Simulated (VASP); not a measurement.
VASP runs on CuCl (space group F-43m) share one base input (PBE GGA, plane waves, VASP's PBE PAW potentials (set 64)) and change the settings named in each case.

File KPOINTS:
```
Automatic
0
gamma
 7 7 7
0.5 0.5 0.5
```

INCAR:
```
SYSTEM = CuCl
PREC = Accurate; ENCUT = 300; LREAL = .FALSE.
LASPH = .TRUE.
EDIFF = 1E-6; NELM = 100; ALGO = Normal
LMAXMIX = 4
ISMEAR = 0; SIGMA = 0.02
GGA = PE
ISIF = 2
LWAVE = .FALSE.; LCHARG = .FALSE.
```

File POSCAR:
```
CuCl
1
    0.0000000000     2.6722700000     2.6722700000
    2.6722700000     0.0000000000     2.6722700000
    2.6722700000     2.6722700000     0.0000000000
Cu Cl
1 1
Direct
  0.0000000000   0.0000000000   0.0000000000
  0.2500000000   0.2500000000   0.2500000000
```

POTCAR, in this order: Cu Cl (PBE.64 set). Program: vasp_std.

```tsv
change	E(σ→0) (eV/atom)	pressure (GPa)
base run	-3.1613	1.54
AEXX = 0.25, HFSCREEN = 0.2, ISYM = 3, LHFCALC = .TRUE., PRECFOCK = Fast, KPOINTS 4×4×4 Γ-centred mesh shifted by (0.5, 0.5, 0.5)	-3.7679	2.11
KPOINTS 4×4×4 Γ-centred mesh shifted by (0.5, 0.5, 0.5)	-3.1612	1.53
AEXX = 0.25, HFSCREEN = 0.2, ISYM = 3, LHFCALC = .TRUE., PRECFOCK = Fast, KPOINTS 5×5×5 Γ-centred mesh shifted by (0.5, 0.5, 0.5)	-3.7681	2.12
KPOINTS 5×5×5 Γ-centred mesh shifted by (0.5, 0.5, 0.5)	-3.1614	1.55
KPOINTS 6×6×6 Γ-centred mesh shifted by (0.5, 0.5, 0.5)	-3.1614	1.55
AEXX = 0.25, HFRCUT = -1, ISYM = 3, LHFCALC = .TRUE., PRECFOCK = Fast, KPOINTS 4×4×4 Γ-centred mesh shifted by (0.5, 0.5, 0.5)	?	?
KPOINTS 4×4×4 Γ-centred mesh shifted by (0.5, 0.5, 0.5)	-3.1612	1.53
AEXX = 0.25, HFRCUT = -1, ISYM = 3, LHFCALC = .TRUE., PRECFOCK = Fast, KPOINTS 5×5×5 Γ-centred mesh shifted by (0.5, 0.5, 0.5)	-4.0337	1.96
KPOINTS 5×5×5 Γ-centred mesh shifted by (0.5, 0.5, 0.5)	-3.1614	1.55
KPOINTS 6×6×6 Γ-centred mesh shifted by (0.5, 0.5, 0.5)	-3.1614	1.55
AEXX = 0.25, ENCUT = 210, HFSCREEN = 0.2, ISYM = 3, LHFCALC = .TRUE., PRECFOCK = Fast, KPOINTS 5×5×5 Γ-centred mesh shifted by (0.5, 0.5, 0.5)	-3.3530	-63.75
AEXX = 0.2, AGGAC = 0.81, AGGAX = 0.72, ALDAC = 0.19, GGA = B3, HFRCUT = -1, ISYM = 3, LHFCALC = .TRUE., PRECFOCK = Fast, KPOINTS 5×5×5 Γ-centred mesh shifted by (0.5, 0.5, 0.5)	-3.5370	5.28
```

Task: Some entries are withheld; supply them.

Result: 
- AEXX = 0.25, HFRCUT = -1, ISYM = 3, LHFCALC = .TRUE., PRECFOCK = Fast, KPOINTS 4×4×4 Γ-centred mesh shifted by (0.5, 0.5, 0.5), E(σ→0) (eV/atom): -4.0336
- AEXX = 0.25, HFRCUT = -1, ISYM = 3, LHFCALC = .TRUE., PRECFOCK = Fast, KPOINTS 4×4×4 Γ-centred mesh shifted by (0.5, 0.5, 0.5), pressure (GPa): 1.94

Energies of different potentials or functionals have different zeros. The pressure of -63.75 GPa at ENCUT = 210 is an artefact of too small a plane-wave basis (Pulay stress), not a property of CuCl, and the energy of that run is unconverged too.

The structure is a typed CuCl crystal. The cell was not relaxed at this level, its lattice was scaled by up to 2.5 %.
